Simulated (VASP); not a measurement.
Computed with PBEsol GGA, VASP's PBE PAW potentials (set 64) (plane waves; VASP).

A VASP calculation is set up with these files.

### POSCAR
```
SrTe
1.0
  0.0000000000   2.8225720428   2.8225720428
  2.8225720428   0.0000000000   2.8225720428
  2.8225720428   2.8225720428   0.0000000000
Sr Te
1 1
Cartesian
  0.0000000000   0.0000000000   0.0000000000
  2.8225720428   2.8225720428   2.8225720428
```

### INCAR
```
LMAXMIX  =  4
NELM  =  100
ALGO  =  Normal
EDIFFG  =  -0.02   # ionic stop
ISIF  =  3
SIGMA  =  0.1   # width (eV)
PREC  =  Accurate
IBRION  =  2   # conjugate gradients
ISMEAR  =  1
PSTRESS  =  450   # kbar
GGA  =  PS   # PBEsol
LCHARG  =  .False.
SYSTEM  =  SrTe
NSW  =  40   # most ionic steps
LASPH  =  .True.   # aspherical one-centre terms
ENCUT  =  500   # plane-wave cut-off (eV)
LWAVE  =  .False.
EDIFF  =  1E-6
LREAL  =  .False.   # projection in real space or not
```

KPOINTS:
```
Automatic mesh
0
Gamma
11 11 11
0 0 0
```

POTCAR, in this order: Sr_sv Te (PBE.64 set). Program: vasp_std.

What VASP printed:

**OSZICAR**
```
       N       E                     dE             d eps       ncg     rms          rms(c)
DAV:   1     0.747030522257E+02    0.74703E+02   -0.75904E+03  1344   0.120E+03
DAV:   2    -0.274544770205E+01   -0.77448E+02   -0.72636E+02  1676   0.220E+02
DAV:   3    -0.623049282309E+01   -0.34850E+01   -0.34490E+01  1856   0.424E+01
DAV:   4    -0.636317698771E+01   -0.13268E+00   -0.13248E+00  1884   0.780E+00
DAV:   5    -0.636562471228E+01   -0.24477E-02   -0.24472E-02  1864   0.942E-01    0.427E+01
DAV:   6    -0.628088758007E+01    0.84737E-01   -0.51484E-02  1552   0.190E+00    0.252E+01
DAV:   7    -0.625062753933E+01    0.30260E-01   -0.72396E-02  1956   0.239E+00    0.682E-01
DAV:   8    -0.624972212567E+01    0.90541E-03   -0.38811E-03  1576   0.420E-01    0.176E-01
DAV:   9    -0.624975919548E+01   -0.37070E-04   -0.24523E-04  1816   0.117E-01    0.562E-02
DAV:  10    -0.624976192687E+01   -0.27314E-05   -0.17701E-05  1684   0.341E-02    0.263E-02
DAV:  11    -0.624976394590E+01   -0.20190E-05   -0.23314E-06  1528   0.134E-02    0.685E-03
DAV:  12    -0.624976390729E+01    0.38609E-07   -0.39200E-07   968   0.631E-03
   1 F= 0.63820882E+01 E0= 0.63821320E+01  d E =0.638209E+01
```

### OUTCAR
```
------------------------ aborting loop because EDIFF is reached ----------------------------------------
  FORCE on cell =-STRESS in cart. coord.  units (eV):
  Direction    XX          YY          ZZ          XY          YZ          ZX
  --------------------------------------------------------------------------------------
  Total       12.6529552     12.6529552     12.6529552      0.0000000      0.0000000      0.0000000
  in kB      450.7517784    450.7517784    450.7517784      0.0000000      0.0000000      0.0000000
  external PRESSURE =       0.7517784 kB  Pullay stress =     450.0000000 kB
  volume of cell :       44.97
      direct lattice vectors                 reciprocal lattice vectors
     0.000000000  2.822572043  2.822572043    -0.177143397  0.177143397  0.177143397
     2.822572043  0.000000000  2.822572043     0.177143397 -0.177143397  0.177143397
     2.822572043  2.822572043  0.000000000     0.177143397  0.177143397 -0.177143397
 POSITION                                       TOTAL-FORCE (eV/Angst)
 -----------------------------------------------------------------------------------
      0.00000      0.00000      0.00000        -0.000000     -0.000000     -0.000000
      2.82257      2.82257      2.82257         0.000000      0.000000      0.000000
 -----------------------------------------------------------------------------------
    total drift:                               -0.000000      0.000000      0.000000
  FREE ENERGIE OF THE ION-ELECTRON SYSTEM (eV)
  ---------------------------------------------------
  free  energy   TOTEN  =        -6.2497639073 eV

  energy  without entropy=       -6.2496327472  energy(sigma->0) =       -6.24972019
  enthalpy is  TOTEN    =         6.3820882426 eV   P V=       12.6318521499

 reached required accuracy - stopping structural energy minimisation
```
(Selected blocks of OUTCAR.)

The structure was generated: SrTe was put into the rock salt type (Fm-3m), which need not be its known phase. It was relaxed first under an external pressure of 45 GPa.
